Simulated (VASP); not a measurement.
# Hf2Sb (P4/mmm) in VASP: a series of runs

The runs below take Hf2Sb through density of states, with LAK, rev-vdW-DF2.

Everything below comes from runs of VASP 6.6.1. Logs are shortened: lines on timing, memory, paths and dates and some standing lists are left out, and cuts for length are marked.

**1. The undisturbed crystal**

Symmetry: P4/mmm, No. 123, tetragonal system. Conventional cell: a = 4.645 Å, b = 4.645 Å, c = 3.063 Å, α = 90.00°, β = 90.00°, γ = 90.00°. Hf (site symmetry mmm) is surrounded by 4 Sb at 2.78 Å and 2 Hf at 3.06 Å. Around Sb (site symmetry 4/mmm) lie 8 Hf at 2.78 Å and 2 Sb at 3.06 Å.

The cell was built by a generator and needn't be a form met in nature.

**2. Density of states, LAK (volume scaled by 0.96)**

INCAR reads:

```
SYSTEM = Hf2Sb
PREC = Accurate
ENCUT = 520
EDIFF = 1E-6
ISMEAR = -5
SIGMA = 0.05
LREAL = .False.
LASPH = .False.
NELM = 100
ALGO = Normal
ISIF = 2
LWAVE = .False.
LCHARG = .False.
LMAXMIX = 4
METAGGA = LAK
LMIXTAU = .True.
LORBIT = 11
NBANDS = 20
NEDOS = 2001
```

KPOINTS reads:

```
regular mesh
0
Gamma
  6 6 9
  0 0 0
```

POSCAR reads:

```
Hf2Sb
1.0
    4.5819271935      0.0000000000      0.0000000000
    0.0000000000      4.5819271935      0.0000000000
    0.0000000000      0.0000000000      3.0213441404
Hf Sb
2 1
Direct
    0.5000000000      0.0000000000      0.5000000000
    0.0000000000      0.5000000000      0.5000000000
    0.0000000000      0.0000000000      0.0000000000
```

Potentials or basis: VASP PAW PBE potentials, release 64 (Hf_pv, Sb).

Run with:

```bash
$ cat potpaw_PBE.64/Hf_pv/POTCAR potpaw_PBE.64/Sb/POTCAR > POTCAR
$ mpirun -np 1 vasp_std > vasp.out
```

OUTCAR:

```text
SYSTEM = Hf2Sb
   PREC = Accurate
   ENCUT = 520
   EDIFF = 1E-6
   ISMEAR = -5
   LREAL = .False.
   LASPH = .False.
   NELM = 100
   ISIF = 2
   METAGGA = LAK
   LORBIT = 11
     LASPH = .TRUE.)

 ion  position               nearest neighbor table
   1  0.500  0.000  0.500-   3 2.74   3 2.74   3 2.74   3 2.74   2 3.24   2 3.24   2 3.24   2 3.24

   2  0.000  0.500  0.500-   3 2.74   3 2.74   3 2.74   3 2.74   1 3.24   1 3.24   1 3.24   1 3.24

   3  0.000  0.000  0.000-   1 2.74   2 2.74   1 2.74   2 2.74   2 2.74   2 2.74   1 2.74   1 2.74

  LATTYP: Found a simple tetragonal cell.
 ALAT       =     4.5819271935
 C/A-ratio  =     0.6594046594

  Lattice vectors:

 A1 = (   4.5819271935,   0.0000000000,   0.0000000000)
 A2 = (   0.0000000000,   4.5819271935,   0.0000000000)
 A3 = (   0.0000000000,   0.0000000000,   3.0213441404)

Analysis of symmetry for initial positions (statically):
=====================================================================
 Subroutine PRICEL returns:
 Original cell was already a primitive cell.

 Routine SETGRP: Setting up the symmetry group for a
 simple tetragonal supercell.

 Subroutine GETGRP returns: Found 16 space group operations
 (whereof 16 operations were pure point group operations)
 out of a pool of 16 trial point group operations.

The static configuration has the point symmetry D_4h.

Analysis of symmetry for dynamics (positions and initial velocities):
=====================================================================
 Subroutine PRICEL returns:
 Original cell was already a primitive cell.

 Routine SETGRP: Setting up the symmetry group for a
 simple tetragonal supercell.

 Subroutine GETGRP returns: Found 16 space group operations
 (whereof 16 operations were pure point group operations)
 out of a pool of 16 trial point group operations.

The dynamic configuration has the point symmetry D_4h.

 Subroutine INISYM returns: Found 16 space group operations
 (whereof 16 operations are pure point group operations),
 and found     1 'primitive' translations

----------------------------------------------------------------------------------------

                                     Primitive cell

  volume of cell :      63.4303

[... 95 lines left out ...]
   NSW    =      0    number of steps for IOM
   IBRION =     -1    ionic relax: 0-MD 1-quasi-New 2-CG
   NFREE  =      0    steps in history (QN), initial steepest desc. (CG)
   ISIF   =      2    stress and relaxation
   ISYM   =      2    0-nonsym 1-usesym 2-fastsym
   POTIM  = 0.5000    time-step for ionic-motion
   TEBEG  =    0.0;   TEEND  =   0.0 temperature during run
   PSTRESS=    0.0 pullay stress
   NELECT =      25.0000    total number of electrons
   NUPDOWN=      -1.0000    fix difference up-down
   EMIN   =  10.00;   EMAX   =-10.00  energy-range for DOS
   EFERMI =   0.00;   METHOD = LEGACY
   ISMEAR =    -5;   SIGMA  =   0.05  broadening in eV -4-tet -1-fermi 0-gaus
   EFERMI_NEDOS =   21; number of points for ismear=-14 and -15
   IALGO  =     38    algorithm
   IMIX   =      4    mixing-type and parameters
     AMIX     =   0.40;   BMIX     =  1.00
     AMIX_MAG =   1.60;   BMIX_MAG =  1.00
  volume/ion in A,a.u.               =      21.14       142.68
  Fermi-wavevector in a.u.,A,eV,Ry     =   1.200299  2.268236 19.602142  1.440717
  Thomas-Fermi vector in A             =   2.336138
   LORBIT       =     11    0 simple, 1 ext, 2 COOP (PROOUT), +10 PAW based schemes
   METAGGA = LAK    functional components
   LHFCALC =     F    Hartree Fock is set to
   AEXX    =    0.0000 exact exchange contribution
   IVDW    =     0    specifies the selected vdW correction
   LEPSILON=     F    determine dielectric tensor
   LRPA    =     F    only Hartree local field effects (RPA)
 non-spin polarized calculation
 Fermi weights with tetrahedron method with Bloechl corrections
  energy-cutoff  :      520.00
  volume of cell :       63.43
 maximum number of plane-waves:      1736
 NGX is ok and might be reduce to    36
   NGX = 17   NGY = 17   NGZ = 11

 number of electron      25.0000003 magnetization

 Free energy of the ion-electron system (eV)
  ---------------------------------------------------
  ext. energy  EPLUGINS =         0.00000000
  ---------------------------------------------------
  free energy    TOTEN  =       129.42083611 eV

  energy without entropy =      129.42083611  energy(sigma->0) =      129.42083611

 E-fermi :   7.4578     XC(G=0): -12.1140

 val. band max:        7.6420179575   @ k =   0.3333   0.3333   0.0000
 cond. band min:       7.3427921497   @ k =   0.5000   0.0000   0.1111
 fundamental gap:     -0.2992258078
 Fermi energy:         7.4578394168

 k-point     1 :       0.0000    0.0000    0.0000
  band No.  band energies     occupation
      1     -24.5435      2.00000
      2     -24.5435      2.00000
      3     -24.0555      2.00000
      4     -24.0555      2.00000
      5     -23.9200      2.00000
      6     -23.8536      2.00000
[... 541 lines left out ...]
     19      13.5305      0.00000
     20      14.4346      0.00000

 [... further k-points ...]

------------------------ aborting loop because EDIFF is reached ----------------------------------------

  FORCE on cell =-STRESS in cart. coord.  units (eV):
  Direction    XX          YY          ZZ          XY          YZ          ZX
  --------------------------------------------------------------------------------------
  -------------------------------------------------------------------------------------
  Total        9.5417132      9.5417132     17.2666338      0.0000000      0.0000000      0.0000000
  in kB      241.0129487    241.0129487    436.1357592      0.0000000      0.0000000      0.0000000
  external PRESSURE =     306.0538855 kB  Pullay stress =       0.0000000 kB

 VOLUME and BASIS-vectors are now :
 -----------------------------------------------------------------------------
  energy-cutoff  :      520.00
  volume of cell :       63.43
      direct lattice vectors                 reciprocal lattice vectors
     4.581927194  0.000000000  0.000000000     0.218248776  0.000000000  0.000000000
     0.000000000  4.581927194  0.000000000     0.000000000  0.218248776  0.000000000
     0.000000000  0.000000000  3.021344140     0.000000000  0.000000000  0.330978516

 POSITION                                       TOTAL-FORCE (eV/Angst)
 -----------------------------------------------------------------------------------
      2.29096      0.00000      1.51067         0.000000      0.000000      0.000000
      0.00000      2.29096      1.51067         0.000000      0.000000      0.000000
      0.00000      0.00000      0.00000         0.000000      0.000000      0.000000
 -----------------------------------------------------------------------------------
    total drift:                                0.000000      0.000000      0.000000

  FREE ENERGIE OF THE ION-ELECTRON SYSTEM (eV)
  ---------------------------------------------------
  free  energy   TOTEN  =       129.4208361064 eV

  energy  without entropy=      129.4208361064  energy(sigma->0) =      129.42083611

 total charge

# of ion       s       p       d       tot
------------------------------------------
    1        0.332   6.429   1.775   8.536
    2        0.332   6.429   1.775   8.536
    3        1.047   1.549   0.126   2.722
--------------------------------------------------
tot          1.711  14.408   3.675  19.795
```

OSZICAR:

```text
N       E                     dE             d eps       ncg     rms          rms(c)
DAV:   1     0.234482602335E+03    0.23448E+03   -0.13019E+04  2032   0.114E+03
DAV:   2     0.120642443633E+03   -0.11384E+03   -0.11066E+03  2408   0.279E+02
DAV:   3     0.115680806924E+03   -0.49616E+01   -0.48622E+01  2480   0.419E+01
[... 23 lines left out ...]
DAV:  27     0.129420809759E+03   -0.98067E-05   -0.14194E-04  2104   0.641E-02    0.693E-02
DAV:  28     0.129420829530E+03    0.19771E-04   -0.13573E-05  2200   0.302E-02    0.492E-02
DAV:  29     0.129420828493E+03   -0.10372E-05   -0.26764E-06  1908   0.135E-02    0.378E-02
DAV:  30     0.129420835840E+03    0.73469E-05   -0.32901E-06  2076   0.129E-02    0.307E-03
DAV:  31     0.129420836106E+03    0.26641E-06   -0.36835E-07  1104   0.566E-03
   1 F= 0.12942084E+03 E0= 0.12942084E+03  d E =0.000000E+00
```

stdout:

```text
POSCAR found type information on POSCAR HfSb
 POSCAR found :  2 types and       3 ions
 scaLAPACK will be used
 -----------------------------------------------------------------------------
[... 23 lines left out ...]
|     Tetrahedron method does not include variations of the Fermi             |
|     occupations, so forces and stress will be inaccurate. We suggest        |
|     using a different smearing scheme ISMEAR = 1 or 2 for metals in         |
|     relaxations.                                                            |
|                                                                             |
 -----------------------------------------------------------------------------
```

It took 3.7 min on 1 thread of Intel Xeon 6975P-C (Granite Rapids), shared host; peak memory 0.22 GiB.

What came out:

```
Free energy                                           : 129.4208 eV
Pressure                                              : 30.6 GPa
Band gap on the k mesh                                : none (metal or under the smearing width)
Valence electrons inside the program's atomic spheres : Hf 8.54; Sb 2.72
```

Stress tensor (GPa, compression positive):
```
24.10  0.00  0.00
 0.00 24.10  0.00
 0.00  0.00 43.61
```

States per cell in windows of 1 eV (zero at the Fermi level; states under -8 eV left out):
```csv
from (eV),total,Hf1_d,Hf2_d,Sb3_p,Hf1_p,Hf2_p,Sb3_d
-8.0,0.25,0.02,0.02,0.06,0.01,0.01,0.00
-7.0,0.86,0.04,0.04,0.20,0.03,0.03,0.00
-6.0,1.11,0.07,0.07,0.26,0.05,0.05,0.00
-5.0,1.88,0.19,0.19,0.47,0.11,0.11,0.00
-4.0,1.18,0.11,0.11,0.27,0.09,0.09,0.01
-3.0,0.61,0.11,0.11,0.06,0.02,0.02,0.01
-2.0,2.23,0.47,0.47,0.06,0.09,0.09,0.04
-1.0,2.87,0.70,0.70,0.11,0.10,0.10,0.05
0.0,1.52,0.38,0.38,0.09,0.05,0.05,0.04
1.0,2.63,0.71,0.71,0.09,0.09,0.09,0.07
2.0,2.66,0.75,0.75,0.04,0.15,0.15,0.08
3.0,2.89,0.87,0.87,0.04,0.15,0.15,0.08
4.0,1.63,0.51,0.51,0.03,0.08,0.08,0.04
5.0,1.60,0.47,0.47,0.07,0.05,0.05,0.03
6.0,1.78,0.56,0.56,0.08,0.04,0.04,0.04
7.0,0.29,0.11,0.11,0.01,0.01,0.01,0.01
```

Caveat: the PAW data sets were made with another functional, which shifts forces and pressure a little; tetrahedron occupations give inexact forces and stress in metals. Spin-orbit coupling is left out, which matters for the levels of Hf, Sb.

**3. Density of states, rev-vdW-DF2 (cell strained at random at fixed volume)**

run.py reads:

```python
from ase import Atoms
from ase.calculators.vasp import Vasp
from ase.dft.dos import DOS

atoms = Atoms(
    ['Hf', 'Hf', 'Sb'],
    cell=[[4.656455, -0.046107, -0.010943], [-0.046107, 4.667347, -0.007231], [-0.007216, -0.004768, 3.040506]],
    scaled_positions=[[0.5, 0.0, 0.5], [0.0, 0.5, 0.5], [0.0, 0.0, 0.0]],
    pbc=True,
)
calc = Vasp(
    directory='calc',
    xc='rev-vdw-df2',
    pp='PBE',
    setups='minimal',
    prec='Accurate',
    encut=500,
    ediff=1e-07,
    ismear=1,
    sigma=0.1,
    lreal=False,
    lasph=True,
    nelm=100,
    algo='Normal',
    isif=2,
    lwave=False,
    lcharg=False,
    lmaxmix=4,
    lorbit=11,
    kpts=[6, 6, 9],
    gamma=True,
    nbands=14,
)
atoms.calc = calc

print('energy (eV):', atoms.get_potential_energy())
print('free energy (eV):', atoms.get_potential_energy(force_consistent=True))
print('forces (eV/A):')
print(atoms.get_forces())
print('stress (eV/A^3, Voigt):', atoms.get_stress())
print('Fermi level (eV):', calc.get_fermi_level())
dos = DOS(calc, width=0.2, window=(-10, 10), npts=301)
print('E - E_F (eV), DOS (1/eV)')
for e, g in zip(dos.get_energies(), dos.get_dos()):
    print(f'{e:8.3f} {g:10.4f}')
```

Potentials or basis: VASP PAW PBE potentials, release 64 (Hf, Sb).

Run with:

```bash
$ python run.py
```

Wall time 1.7 min (1 thread of Intel Xeon 6975P-C (Granite Rapids), shared host); peak memory 0.49 GiB.

Results (log left out):

| Item | Value |
| --- | --- |
| Free energy | -17.5683 eV |
| Pressure | 17.5 GPa |
| Band gap on the k mesh | none (metal or under the smearing width) |
| Valence electrons inside the program's atomic spheres | Hf 3.28, 3.27; Sb 2.78 |

Stress tensor (GPa, compression positive):
```
11.56  0.41  0.22
 0.41 11.16  0.15
 0.22  0.15 29.76
```

Levels at points of the mesh, in eV from the Fermi level:
| k point | band 4 | band 5 | band 6 | band 7 | band 8 | band 9 | band 10 | band 11 |
| --- | --- | --- | --- | --- | --- | --- | --- | --- |
| (0.00, 0.00, 0.00) | -2.98 | -2.20 | -1.82 | -1.58 | 2.48 | 2.58 | 3.40 | 3.46 |
| (0.50, 0.00, 0.00) | -2.28 | -1.15 | -0.88 | -0.56 | 0.63 | 1.35 | 2.89 | 3.53 |
| (0.00, 0.50, 0.00) | -2.28 | -1.15 | -0.89 | -0.55 | 0.65 | 1.33 | 2.89 | 3.51 |
| (0.50, 0.50, 0.00) | -1.35 | -1.29 | -1.04 | -0.45 | 0.55 | 0.87 | 2.92 | 3.90 |

States per cell in windows of 1 eV (zero at the Fermi level; states under -8 eV left out):
```tsv
from (eV)	total	Hf2_d	Hf1_d	Sb3_p	Hf1_p	Hf2_p	Hf2_s
-8.0	0.08	0.01	0.01	0.02	0.00	0.00	0.01
-7.0	0.61	0.04	0.04	0.15	0.02	0.02	0.07
-6.0	1.23	0.10	0.10	0.28	0.04	0.04	0.12
-5.0	1.75	0.22	0.22	0.43	0.08	0.08	0.09
-4.0	1.25	0.15	0.15	0.31	0.09	0.09	0.01
-3.0	0.84	0.16	0.16	0.13	0.03	0.03	0.02
-2.0	2.33	0.62	0.63	0.08	0.07	0.07	0.06
-1.0	2.87	0.87	0.87	0.11	0.08	0.08	0.07
0.0	2.41	0.76	0.76	0.10	0.07	0.07	0.06
1.0	2.84	0.92	0.92	0.08	0.09	0.09	0.06
2.0	3.48	1.20	1.19	0.05	0.13	0.13	0.04
3.0	2.30	0.78	0.78	0.04	0.10	0.10	0.02
4.0	1.83	0.55	0.55	0.06	0.07	0.07	0.04
5.0	1.82	0.60	0.60	0.08	0.03	0.03	0.06
6.0	0.37	0.13	0.12	0.02	0.01	0.01	0.01
```

Caveat: the PAW data sets were made with another functional, which shifts forces and pressure a little.

**4. For comparison**

An earlier run on the cell as given: functional PBE; potentials or basis VASP PAW PBE potentials, release 64 (Hf_pv, Sb); cutoff 520 eV; k mesh 6 × 6 × 9; occupations fermi-dirac, width 0.05 eV; no spin polarisation.

- Pressure: 19.3 GPa
- Band gap on the k mesh: none (metal or under the smearing width)

**5. Overview**

| task | level | potentials or basis | cell | cutoff (eV) | smearing | other keys | gap on the mesh (eV) | pressure (GPa) |
| --- | --- | --- | --- | --- | --- | --- | --- | --- |
| density of states | LAK | VASP PAW PBE potentials, release 64 (Hf_pv, Sb) | volume scaled by 0.96 | 520 | tetrahedron | LASPH = no | none | 30.6 |
| density of states | rev-vdW-DF2 | VASP PAW PBE potentials, release 64 (Hf, Sb) | cell strained at random at fixed volume | 500 | methfessel-paxton 0.1 eV | - | none | 17.5 |
| single point | PBE | VASP PAW PBE potentials, release 64 (Hf_pv, Sb) | as given | 520 | fermi-dirac 0.05 eV | - | none | 19.3 |

Alike in all rows: no spin polarisation; k mesh 6 × 6 × 9.

Caveats: the PAW data sets were made with another functional, which shifts forces and pressure a little (some runs); tetrahedron occupations give inexact forces and stress in metals (some runs); so large a pressure means that the cell lies far from this level's equilibrium, or that cutoff or potentials fall short (some runs).

Absolute energies hang on the potentials; compare differences alone.
